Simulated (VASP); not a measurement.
# LaBr2 in VASP: a series of runs

Runs on LaBr2. Level: PBEsol. Tasks: single point, relaxation of cell and atoms.

Everything below comes from runs of VASP 6.6.1. Logs are shortened: lines on timing, memory, paths and dates and some standing lists are left out, and cuts for length are marked.

**1. The cell of the first run**

It takes space group P6/mmm (No. 191, hexagonal). Conventional cell: a = 5.195 Å, b = 5.195 Å, c = 3.488 Å, α = 90.00°, β = 90.00°, γ = 120.00°. La (site symmetry 6/mmm) has 12 Br at 3.47 Å and 2 La at 3.49 Å within 4.6 Å. Within 3.9 Å of Br (site symmetry -6m2) lie 5 Br at 3.00 to 3.49 Å and 6 La at 3.47 Å.

**2. Single point, PBEsol**

Contents of INCAR:

```
ALGO = Normal
EDIFF = 1E-6
ENCUT = 520
GGA = PS
ISIF = 2
ISMEAR = 1
LASPH = T
LCHARG = F
LREAL = F
LWAVE = F
NBANDS = 20
NELM = 80
PREC = Accurate
SIGMA = 0.0327
```

Contents of KPOINTS:

```
k-points
0
Gamma
  6 6 6
```

Contents of POSCAR:

```
LaBr2
1.0
    2.5975123381      4.4990233429      0.0000000000
   -2.5975123381      4.4990233429      0.0000000000
    0.0000000000      0.0000000000      3.4878943662
La Br
1 2
Direct
    0.0000000000      0.0000000000      0.0000000000
    0.3333333333      0.3333333333      0.5000000000
    0.6666666667      0.6666666667      0.5000000000
```

Potentials or basis: VASP PAW PBE potentials, release 64 (La, Br).

Started as:

```bash
cat potpaw_PBE.64/La/POTCAR potpaw_PBE.64/Br/POTCAR > POTCAR
mpirun -np 1 vasp_std > vasp.out
```

OUTCAR:

```text
EDIFF = 1E-6
   ENCUT = 520
   GGA = PS
   ISIF = 2
   ISMEAR = 1
   LASPH = T
   LREAL = F
   NELM = 80
   PREC = Accurate

 ion  position               nearest neighbor table
   1  0.000  0.000  0.000-
   2  0.333  0.333  0.500-
   3  0.667  0.667  0.500-

  LATTYP: Found a hexagonal cell.
 ALAT       =     5.1950246762
 C/A-ratio  =     0.6713912991

  Lattice vectors:

 A1 = (   2.5975123381,  -4.4990233429,   0.0000000000)
 A2 = (   2.5975123381,   4.4990233429,   0.0000000000)
 A3 = (   0.0000000000,   0.0000000000,   3.4878943662)

Analysis of symmetry for initial positions (statically):
=====================================================================
 Subroutine PRICEL returns:
 Original cell was already a primitive cell.

 Routine SETGRP: Setting up the symmetry group for a
 hexagonal supercell.

 Subroutine GETGRP returns: Found 24 space group operations
 (whereof 24 operations were pure point group operations)
 out of a pool of 24 trial point group operations.

The static configuration has the point symmetry D_6h.

Analysis of symmetry for dynamics (positions and initial velocities):
=====================================================================
 Subroutine PRICEL returns:
 Original cell was already a primitive cell.

 Routine SETGRP: Setting up the symmetry group for a
 hexagonal supercell.

 Subroutine GETGRP returns: Found 24 space group operations
 (whereof 24 operations were pure point group operations)
 out of a pool of 24 trial point group operations.

The dynamic configuration has the point symmetry D_6h.

 Subroutine INISYM returns: Found 24 space group operations
 (whereof 24 operations are pure point group operations),
 and found     1 'primitive' translations

----------------------------------------------------------------------------------------

                                     Primitive cell

  volume of cell :      81.5209

  direct lattice vectors                    reciprocal lattice vectors
     2.597512338  4.499023343  0.000000000     0.192491867  0.111135231  0.000000000
    -2.597512338  4.499023343  0.000000000    -0.192491867  0.111135231  0.000000000
     0.000000000  0.000000000  3.487894366     0.000000000  0.000000000  0.286705931

  length of vectors
     5.195024676  5.195024676  3.487894366     0.222270463  0.222270463  0.286705931

  position of ions in fractional coordinates (direct lattice)
     0.000000000  0.000000000  0.000000000
     0.333333333  0.333333333  0.500000000
     0.666666667  0.666666667  0.500000000

  ion indices of the primitive-cell ions
   primitive index   ion index
                 1           1
                 2           2
                 3           3

----------------------------------------------------------------------------------------

 KPOINTS: k-points

Automatic generation of k-mesh.
 Grid dimensions read from file:
 generate k-points for:    6    6    6

 Generating k-lattice:

  Cartesian coordinates                     Fractional coordinates (reciprocal lattice)
     0.032081978  0.018522539  0.000000000     0.166666667  0.000000000  0.000000000
    -0.032081978  0.018522539  0.000000000     0.000000000  0.166666667  0.000000000
     0.000000000  0.000000000  0.047784322     0.000000000  0.000000000  0.166666667

  Length of vectors
     0.037045077  0.037045077  0.047784322

  Shift w.r.t. Gamma in fractional coordinates (k-lattice)
     0.000000000  0.000000000  0.000000000

 Subroutine IBZKPT returns following result:
 ===========================================

 Found     28 irreducible k-points:

 Following reciprocal coordinates:
            Coordinates               Weight
  0.000000  0.000000  0.000000      1.000000
  0.166667  0.000000  0.000000      6.000000
  0.333333 -0.000000  0.000000      6.000000
  0.500000  0.000000  0.000000      3.000000
  0.333333  0.166667  0.000000      6.000000
  0.500000  0.166667  0.000000     12.000000
[... 16 lines left out ...]
  0.166667  0.000000  0.500000      6.000000
  0.333333 -0.000000  0.500000      6.000000
 [... further k-points ...]
   k-points           NKPTS =     28   k-points in BZ     NKDIM =     28   number of bands    NBANDS=     20
   number of dos      NEDOS =    301   number of ions     NIONS =      3
   total plane-waves  NPLWV =  44800
   dimension x,y,z NGX =    40 NGY =   40 NGZ =   28
   dimension x,y,z NGXF=    80 NGYF=   80 NGZF=   56
   ions per type =               1   2
   NGX,Y,Z   is equivalent  to a cutoff of  12.80, 12.80, 13.35 a.u.
   NGXF,Y,Z  is equivalent  to a cutoff of  25.60, 25.60, 26.69 a.u.
 SYSTEM =  unknown system
   PREC   = accura    normal or accurate (medium, high low for compatibility)
   ISTART =      0    job   : 0-new  1-cont  2-samecut
   ICHARG =      2    charge: 1-file 2-atom 10-const
   ISPIN  =      1    spin polarized calculation?
   LNONCOLLINEAR =      F non collinear calculations
   LSORBIT =      F    spin-orbit coupling
   LASPH  =      T    aspherical Exc in radial PAW
   ENCUT  =  520.0 eV  38.22 Ry    6.18 a.u.   9.66  9.66  6.49*2*pi/ulx,y,z
   NELM   =     80;   NELMIN=  2; NELMDL= -5     # of ELM steps
   EDIFF  = 0.1E-05   stopping-criterion for ELM
   LREAL  =      F    real-space projection
   EDIFFG = 0.1E-04   stopping-criterion for IOM
   NSW    =      0    number of steps for IOM
   IBRION =     -1    ionic relax: 0-MD 1-quasi-New 2-CG
   NFREE  =      0    steps in history (QN), initial steepest desc. (CG)
   ISIF   =      2    stress and relaxation
   ISYM   =      2    0-nonsym 1-usesym 2-fastsym
   POTIM  = 0.5000    time-step for ionic-motion
   TEBEG  =    0.0;   TEEND  =   0.0 temperature during run
   PSTRESS=    0.0 pullay stress
   NELECT =      25.0000    total number of electrons
   NUPDOWN=      -1.0000    fix difference up-down
   EMIN   =  10.00;   EMAX   =-10.00  energy-range for DOS
   EFERMI =   0.00;   METHOD = LEGACY
   ISMEAR =     1;   SIGMA  =   0.03  broadening in eV -4-tet -1-fermi 0-gaus
   EFERMI_NEDOS =   21; number of points for ismear=-14 and -15
   IALGO  =     38    algorithm
   IMIX   =      4    mixing-type and parameters
     AMIX     =   0.40;   BMIX     =  1.00
     AMIX_MAG =   1.60;   BMIX_MAG =  1.00
  volume/ion in A,a.u.               =      27.17       183.38
  Fermi-wavevector in a.u.,A,eV,Ry     =   1.103990  2.086238 16.582695  1.218794
  Thomas-Fermi vector in A             =   2.240456
   LORBIT       =      0    0 simple, 1 ext, 2 COOP (PROOUT), +10 PAW based schemes
   GGA     = PS    functional components
   LHFCALC =     F    Hartree Fock is set to
   AEXX    =    0.0000 exact exchange contribution
   IVDW    =     0    specifies the selected vdW correction
   LEPSILON=     F    determine dielectric tensor
   LRPA    =     F    only Hartree local field effects (RPA)
 non-spin polarized calculation
 Methfessel and Paxton  Order N= 1 SIGMA  =   0.03
  energy-cutoff  :      520.00
  volume of cell :       81.52
 maximum number of plane-waves:      2245
 NGX is ok and might be reduce to    40
   NGX = 19   NGY = 19   NGZ = 13

 number of electron      24.9999998 magnetization

 Free energy of the ion-electron system (eV)
  ---------------------------------------------------
  ext. energy  EPLUGINS =         0.00000000
  ---------------------------------------------------
  free energy    TOTEN  =       -12.95811720 eV

  energy without entropy =      -12.95849628  energy(sigma->0) =      -12.95824356

 E-fermi :   7.1770     XC(G=0):  -9.8698

 val. band max:        7.1543514339   @ k =   0.3333  -0.0000   0.1667
 cond. band min:       7.2210895447   @ k =   0.0000   0.0000   0.5000
 fundamental gap:      0.0667381108
 Fermi energy:         7.1769506889

 k-point     1 :       0.0000    0.0000    0.0000
  band No.  band energies     occupation
      1     -26.7787      2.00000
      2     -10.5840      2.00000
      3     -10.5840      2.00000
      4     -10.2989      2.00000
      5      -9.5835      2.00000
      6      -8.5013      2.00000
[... 12 lines left out ...]
     19       8.1923      0.00000
     20       8.2045      0.00000

 k-point     2 :       0.1667    0.0000    0.0000
  band No.  band energies     occupation
      1     -26.7779      2.00000
      2     -10.8273      2.00000
      3     -10.5902      2.00000
      4      -9.9551      2.00000
      5      -9.5816      2.00000
      6      -8.6377      2.00000
[... 12 lines left out ...]
     19       8.2282      0.00000
     20       8.6047      0.00000

 k-point     3 :       0.3333   -0.0000    0.0000
  band No.  band energies     occupation
      1     -26.7764      2.00000
      2     -11.0268      2.00000
      3     -10.6026      2.00000
      4      -9.5778      2.00000
      5      -9.5215      2.00000
      6      -8.9233      2.00000
[... 12 lines left out ...]
     19       8.2842      0.00000
     20       8.5586      0.00000

 k-point     4 :       0.5000    0.0000    0.0000
  band No.  band energies     occupation
      1     -26.7756      2.00000
      2     -11.0896      2.00000
      3     -10.6088      2.00000
      4      -9.5760      2.00000
      5      -9.2238      2.00000
      6      -9.1742      2.00000
[... 12 lines left out ...]
     19       8.2267      0.00000
     20       8.3033      0.00000

 k-point     5 :       0.3333    0.1667    0.0000
  band No.  band energies     occupation
      1     -26.7768      2.00000
      2     -10.9688      2.00000
      3     -10.6293      2.00000
      4      -9.6207      2.00000
      5      -9.5788      2.00000
      6      -8.8395      2.00000
[... 12 lines left out ...]
     19       8.2685      0.00000
     20       8.5647      0.00000

 k-point     6 :       0.5000    0.1667    0.0000
  band No.  band energies     occupation
      1     -26.7756      2.00000
      2     -11.0298      2.00000
      3     -10.6967      2.00000
      4      -9.5760      2.00000
      5      -9.2904      2.00000
      6      -9.0696      2.00000
[... 12 lines left out ...]
     19       8.2882      0.00000
     20       8.5313      0.00000

 k-point     7 :      -0.3333    0.3333    0.0000
  band No.  band energies     occupation
      1     -26.7752      2.00000
      2     -10.8928      2.00000
      3     -10.8928      2.00000
      4      -9.5750      2.00000
      5      -9.1486      2.00000
      6      -9.1486      2.00000
[... 12 lines left out ...]
     19       8.2614      0.00000
     20       8.5110      0.00000
[... 277 lines left out ...]
 k-point    20 :       0.5000    0.1667    0.3333
  band No.  band energies     occupation
      1     -26.6744      2.00000
      2     -10.6684      2.00000
      3     -10.5617      2.00000
      4     -10.4920      2.00000
      5      -9.3033      2.00000
      6      -8.8749      2.00000
[... 12 lines left out ...]
     19       8.2220      0.00000
     20       8.7103      0.00000

 k-point    21 :      -0.3333    0.3333    0.3333
  band No.  band energies     occupation
      1     -26.6742      2.00000
      2     -10.5709      2.00000
      3     -10.5709      2.00000
      4     -10.5647      2.00000
      5      -9.1162      2.00000
      6      -9.1162      2.00000
[... 12 lines left out ...]
     19       8.1944      0.00000
     20       8.6397      0.00000

 k-point    22 :       0.0000    0.0000    0.5000
  band No.  band energies     occupation
      1     -26.6417      2.00000
      2     -11.1809      2.00000
      3     -10.4043      2.00000
      4     -10.4043      2.00000
      5      -9.4292      2.00000
      6      -8.1276      2.00000
[... 12 lines left out ...]
     19       8.2681      0.00000
     20       8.4774      0.00000

 k-point    23 :       0.1667    0.0000    0.5000
  band No.  band energies     occupation
      1     -26.6413      2.00000
      2     -11.1142      2.00000
      3     -10.4201      2.00000
      4     -10.4072      2.00000
      5      -9.4402      2.00000
      6      -8.2587      2.00000
[... 12 lines left out ...]
     19       8.3508      0.00000
     20       8.4792      0.00000

 k-point    24 :       0.3333   -0.0000    0.5000
  band No.  band energies     occupation
      1     -26.6403      2.00000
      2     -10.9674      2.00000
      3     -10.4513      2.00000
      4     -10.4132      2.00000
      5      -9.4338      2.00000
      6      -8.5638      2.00000
[... 12 lines left out ...]
     19       8.3422      0.00000
     20       8.4712      0.00000

 [... further k-points ...]

------------------------ aborting loop because EDIFF is reached ----------------------------------------

  FORCE on cell =-STRESS in cart. coord.  units (eV):
  Direction    XX          YY          ZZ          XY          YZ          ZX
  --------------------------------------------------------------------------------------
  -------------------------------------------------------------------------------------
  Total        0.0051723      0.0051723      0.0099946      0.0000000      0.0000000      0.0000000
  in kB        0.1016546      0.1016546      0.1964288      0.0000000      0.0000000      0.0000000
  external PRESSURE =       0.1332460 kB  Pullay stress =       0.0000000 kB

 VOLUME and BASIS-vectors are now :
 -----------------------------------------------------------------------------
  energy-cutoff  :      520.00
  volume of cell :       81.52
      direct lattice vectors                 reciprocal lattice vectors
     2.597512338  4.499023343  0.000000000     0.192491867  0.111135231  0.000000000
    -2.597512338  4.499023343  0.000000000    -0.192491867  0.111135231  0.000000000
     0.000000000  0.000000000  3.487894366     0.000000000  0.000000000  0.286705931

 POSITION                                       TOTAL-FORCE (eV/Angst)
 -----------------------------------------------------------------------------------
      0.00000      0.00000      0.00000         0.000000     -0.000000      0.000000
      0.00000      2.99935      1.74395        -0.000000      0.000000     -0.000000
      0.00000      5.99870      1.74395         0.000000     -0.000000      0.000000
 -----------------------------------------------------------------------------------
    total drift:                                0.000000      0.000000      0.000000

  FREE ENERGIE OF THE ION-ELECTRON SYSTEM (eV)
  ---------------------------------------------------
  free  energy   TOTEN  =       -12.9581171955 eV

  energy  without entropy=      -12.9584962843  energy(sigma->0) =      -12.95824356
```

Run time: 66 s. Hardware: 1 thread of Intel Xeon Platinum 8259CL at 2.50GHz (Skylake/Cascade Lake), shared host; peak memory 0.23 GiB.

Results:

```yaml
Free_energy: -12.9581 eV
Pressure: 0.0 GPa
Band_gap_on_the_k_mesh: zero (an odd number of electrons rules out a gap without spin polarisation)
```

Levels at points of the mesh, in eV from the Fermi level:
| k point | band 9 | band 10 | band 11 | band 12 | band 13 | band 14 | band 15 | band 16 |
| --- | --- | --- | --- | --- | --- | --- | --- | --- |
| (0.00, 0.00, 0.00) | -3.70 | -3.33 | -3.33 | -2.23 | -1.29 | 0.89 | 0.91 | 0.91 |
| (0.50, 0.00, 0.00) | -3.54 | -3.47 | -2.98 | -2.83 | -0.89 | 0.74 | 0.74 | 0.91 |
| (0.00, 0.00, 0.50) | -5.87 | -4.77 | -4.06 | -4.06 | 0.04 | 0.04 | 0.91 | 0.94 |
| (0.50, 0.00, 0.50) | -5.89 | -5.14 | -3.37 | -2.25 | 0.78 | 0.87 | 0.87 | 0.93 |

Caveat: the PAW data sets were made with another functional, which shifts forces and pressure a little; spin-orbit coupling is left out, which moves the levels of the heavy elements; an odd number of electrons without spin polarisation forces a metal; a magnetic or distorted state may lie lower.

(Continued in part 2 of 2.)

The gap in the log of VASP goes by the Fermi energy; the results here count the filled bands.